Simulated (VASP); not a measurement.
Method: PBEsol GGA, VASP's PBE PAW potentials (set 64) (plane waves; VASP 6.6.1).

VASP input:

**KPOINTS**
```
k-points along high-symmetry lines
15
Line-mode
Reciprocal
  0.000000   0.000000   0.000000 ! GAMMA
  0.000000   0.500000   0.000000 ! X

  0.000000   0.500000   0.000000 ! X
  0.500000   0.500000   0.000000 ! M

  0.500000   0.500000   0.000000 ! M
  0.000000   0.000000   0.000000 ! GAMMA

  0.000000   0.000000   0.000000 ! GAMMA
  0.500000   0.500000   0.500000 ! R

  0.500000   0.500000   0.500000 ! R
  0.000000   0.500000   0.000000 ! X

  0.500000   0.500000   0.500000 ! R
  0.500000   0.500000   0.000000 ! M
```

File POSCAR:
```
Cu3Au
1.0
  3.7177995808   0.0000000000   0.0000000000
  0.0000000000   3.7177995808   0.0000000000
  0.0000000000   0.0000000000   3.7177995808
Cu Au
3 1
Cartesian
  0.0000000000   1.8588997904   1.8588997904
  1.8588997904   0.0000000000   1.8588997904
  1.8588997904   1.8588997904   0.0000000000
  0.0000000000   0.0000000000   0.0000000000
```

**INCAR**
```
! general
SYSTEM  = Cu3Au
PREC    = Accurate
ENCUT   = 520
LREAL   = F
LASPH   = T
ICHARG  = 11

! electronic loop
EDIFF   = 1E-7
NELM    = 100
ALGO    = Normal
LMAXMIX = 6

! smearing
ISMEAR  = 0
SIGMA   = 0.05

! functional
GGA     = PS

! output
LWAVE   = F
LCHARG  = F
LORBIT  = 11
```

POTCAR, in this order: Cu Au (PBE.64 set). Program: vasp_std. Read from the step before: CHGCAR.

Output

File OUTCAR:
```
 ion  position               nearest neighbor table
   1  0.000  0.500  0.500-   2 2.63   3 2.63   4 2.63   3 2.63   4 2.63   2 2.63   4 2.63   4 2.63
                             2 2.63   3 2.63   3 2.63   2 2.63
   2  0.500  0.000  0.500-   1 2.63   3 2.63   4 2.63   3 2.63   4 2.63   1 2.63   3 2.63   3 2.63
                             1 2.63   4 2.63   4 2.63   1 2.63
   3  0.500  0.500  0.000-   1 2.63   2 2.63   4 2.63   1 2.63   2 2.63   2 2.63   4 2.63   2 2.63
                             1 2.63   4 2.63   1 2.63   4 2.63
   4  0.000  0.000  0.000-   1 2.63   2 2.63   3 2.63   1 2.63   2 2.63   1 2.63   3 2.63   1 2.63
                             2 2.63   3 2.63   2 2.63   3 2.63
  LATTYP: Found a simple cubic cell.
 ALAT       =     3.7177995808
 Subroutine PRICEL returns:
 Original cell was already a primitive cell.
 Subroutine GETGRP returns: Found 48 space group operations
The static configuration has the point symmetry O_h .
The dynamic configuration has the point symmetry O_h .
 Subroutine INISYM returns: Found 48 space group operations
   k-points           NKPTS =     90   k-points in BZ     NKDIM =     90   number of bands    NBANDS=     26
   number of dos      NEDOS =    301   number of ions     NIONS =      4
   total plane-waves  NPLWV =  21952
   dimension x,y,z NGX =    28 NGY =   28 NGZ =   28
   dimension x,y,z NGXF=    56 NGYF=   56 NGZF=   56
   ions per type =               3   1
   PREC   = accura    normal or accurate (medium, high low for compatibility)
   ISTART =      0    job   : 0-new  1-cont  2-samecut
   ICHARG =     11    charge: 1-file 2-atom 10-const
   ISPIN  =      1    spin polarized calculation?
   LNONCOLLINEAR =      F non collinear calculations
   LSORBIT =      F    spin-orbit coupling
   INIWAV =      1    electr: 0-lowe 1-rand  2-diag
   ENCUT  =  520.0 eV  38.22 Ry    6.18 a.u.   6.91  6.91  6.91*2*pi/ulx,y,z
   NELM   =    100;   NELMIN=  2; NELMDL= -5     # of ELM steps
   EDIFF  = 0.1E-06   stopping-criterion for ELM
   LREAL  =      F    real-space projection
   NLSPLINE    = F    spline interpolate recip. space projectors
   LMAXMIX     =    6 max onsite mixed and CHGCAR
   VOSKOWN=      0    Vosko Wilk Nusair interpolation
   EDIFFG = 0.1E-05   stopping-criterion for IOM
   NSW    =      0    number of steps for IOM
   NBLOCK =      1;   KBLOCK =      1    inner block; outer block
   IBRION =     -1    ionic relax: 0-MD 1-quasi-New 2-CG
   NFREE  =      0    steps in history (QN), initial steepest desc. (CG)
   ISIF   =      2    stress and relaxation
   ISYM   =      2    0-nonsym 1-usesym 2-fastsym
   TEIN   =    0.0    initial temperature
   TEBEG  =    0.0;   TEEND  =   0.0 temperature during run
   SMASS  =  -3.00    Nose mass-parameter (am)
   PSTRESS=    0.0 pullay stress
   NELECT =      44.0000    total number of electrons
   EFERMI =   0.00;   METHOD = LEGACY
   ISMEAR =     0;   SIGMA  =   0.05  broadening in eV -4-tet -1-fermi 0-gaus
   IALGO  =     38    algorithm
   LDIAG  =      T    sub-space diagonalisation (order eigenvalues)
   IMIX   =      4    mixing-type and parameters
     AMIX     =   0.40;   BMIX     =  1.00
     AMIX_MAG =   1.60;   BMIX_MAG =  1.00
     AMIN     =   0.10
   GGA     = PS    functional components
   VOSKOWN =     0    Vosko Wilk Nusair interpolation
   LHFCALC =     F    Hartree Fock is set to
   LHFONE  =     F    Hartree Fock one center treatment
   AEXX    =    0.0000 exact exchange contribution
   IVDW    =     0    specifies the selected vdW correction
   LEPSILON=     F    determine dielectric tensor
   LRPA    =     F    only Hartree local field effects (RPA)
  energy-cutoff  :      520.00
  volume of cell :       51.39
      direct lattice vectors                 reciprocal lattice vectors
     3.717799581  0.000000000  0.000000000     0.268976307  0.000000000  0.000000000
     0.000000000  3.717799581  0.000000000     0.000000000  0.268976307  0.000000000
     0.000000000  0.000000000  3.717799581     0.000000000  0.000000000  0.268976307
 k-point     1 :   0.0000 0.0000 0.0000  plane waves:    1357
 k-point     2 :   0.0000 0.0357 0.0000  plane waves:    1361
 k-point     3 :   0.0000 0.0714 0.0000  plane waves:    1361
 k-point     4 :   0.0000 0.1071 0.0000  plane waves:    1370
...
```

OSZICAR:
```
       N       E                     dE             d eps       ncg     rms          rms(c)
DAV:   1     0.354440330805E+03    0.35444E+03   -0.20994E+04  4824   0.281E+03
DAV:   2     0.187350212569E+02   -0.33571E+03   -0.32637E+03  4698   0.453E+02
DAV:   3    -0.142347274726E+02   -0.32970E+02   -0.31420E+02  5398   0.178E+02
DAV:   4    -0.151443228424E+02   -0.90960E+00   -0.90390E+00  5986   0.332E+01
DAV:   5    -0.151610370561E+02   -0.16714E-01   -0.16707E-01  6582   0.343E+00
DAV:   6    -0.151614946140E+02   -0.45756E-03   -0.45753E-03  6738   0.498E-01
DAV:   7    -0.151615026863E+02   -0.80723E-05   -0.80716E-05  6750   0.653E-02
DAV:   8    -0.151615028145E+02   -0.12818E-06   -0.12844E-06  4762   0.849E-03
DAV:   9    -0.151615028161E+02   -0.16444E-08   -0.24500E-08  3008   0.169E-03
   1 F= -.15161503E+02 E0= -.15159683E+02  d E =-.363886E-02
```

File OUTCAR:
```
 val. band max:        8.0009843454   @ k =   0.5000   0.5000   0.1429

 cond. band min:       8.0059207512   @ k =   0.3929   0.3929   0.0000



 k-point     1 :       0.0000    0.0000    0.0000
  band No.  band energies     occupation
      1      -1.4767      2.00000
      2       1.8335      2.00000
      3       1.8335      2.00000
      4       2.6899      2.00000
      5       2.6899      2.00000
      6       2.6899      2.00000
      7       3.7203      2.00000
      8       5.2247      2.00000
      9       5.2247      2.00000
     10       5.2247      2.00000
     11       6.1220      2.00000
     12       6.1220      2.00000
     13       6.7293      2.00000
     14       6.7751      2.00000
     15       6.7751      2.00000
     16       6.8777      2.00000
     17       6.8777      2.00000
     18       6.8777      2.00000
     19       7.0309      2.00000
     20       7.0309      2.00000
     21       7.0309      2.00000
     22       9.6082      0.00000
     23       9.6082      0.00000
     24       9.6082      0.00000
     25      14.5351      0.00000
     26      16.1464      0.00000

 k-point     2 :       0.0000    0.0357    0.0000
  band No.  band energies     occupation
      1      -1.4610      2.00000
      2       1.8396      2.00000
      3       1.8415      2.00000
      4       2.6932      2.00000
      5       2.6938      2.00000
      6       2.6938      2.00000
      7       3.7242      2.00000
      8       5.2202      2.00000
      9       5.2278      2.00000
     10       5.2278      2.00000
     11       6.1166      2.00000
     12       6.1239      2.00000
     13       6.7252      2.00000
     14       6.7681      2.00000
     15       6.7707      2.00000
     16       6.8594      2.00000
     17       6.8594      2.00000
     18       6.8777      2.00000
     19       7.0021      2.00000
     20       7.0021      2.00000
     21       7.0309      2.00000
     22       9.5086      0.00000
     23       9.6626      0.00000
...
```

The density is held fixed in this step, so its total energy and stress have no physical meaning. Unless said otherwise, spin-orbit coupling is left out, though it shifts the bands of the heavy elements here.

The compound is Cu3Au in the L1_2 structure. It was relaxed first.
